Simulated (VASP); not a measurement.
A convergence study with VASP on Ga (space group no. 64 when undisturbed): a few settings are varied, all else stays as given below, so the limit is that of these other settings. One atom is moved off its site, so that forces are finite.

```
CELL_PARAMETERS angstrom
      2.24870    -3.81085     0.00000
      2.24870     3.81085     0.00000
      0.00000     0.00000     4.50735
ATOMIC_POSITIONS crystal
  Ga 0.15490 0.84510 0.93009
  Ga 0.34510 0.65490 0.41900
  Ga 0.65490 0.34510 0.58100
  Ga 0.84510 0.15490 0.08100
```

These are PBEsol GGA, VASP's PBE PAW potentials (set 64) (plane waves; VASP) values and carry that method's errors. The last row used: 300 eV cut-off, 13×13×11 Γ-centred mesh, tetrahedra with Blöchl corrections, potentials Ga_d. The pressure isn't converged there: it still moves from -0.84 to -0.98 GPa in the last step. Ga is a metal, and with Blöchl corrections the forces and stresses of metals aren't exact derivatives of the energy, so a denser mesh alone need not bring them to the right values.

```csv
setting,E (eV/atom),pressure (GPa),largest force (eV/Å),irreducible k-points
4×4×3 mesh,-3.3748,-0.65,0.346,17
5×5×4 mesh,-3.3635,-0.89,0.276,33
6×6×5 mesh,-3.3496,-0.90,0.265,55
7×7×6 mesh,-3.3461,-0.77,0.296,88
8×8×7 mesh,-3.3476,-0.83,0.274,129
10×10×9 mesh,-3.3483,-0.84,0.307,251
13×13×11 mesh,-3.3503,-0.98,0.315,504
```

Left out are rungs that failed or repeat a setting and relaxations that didn't move; long series are thinned to 24 rows.

The structure is a typed Ga crystal (space group no. 64). The cell was not relaxed at this level, and one atom is off its ideal site.
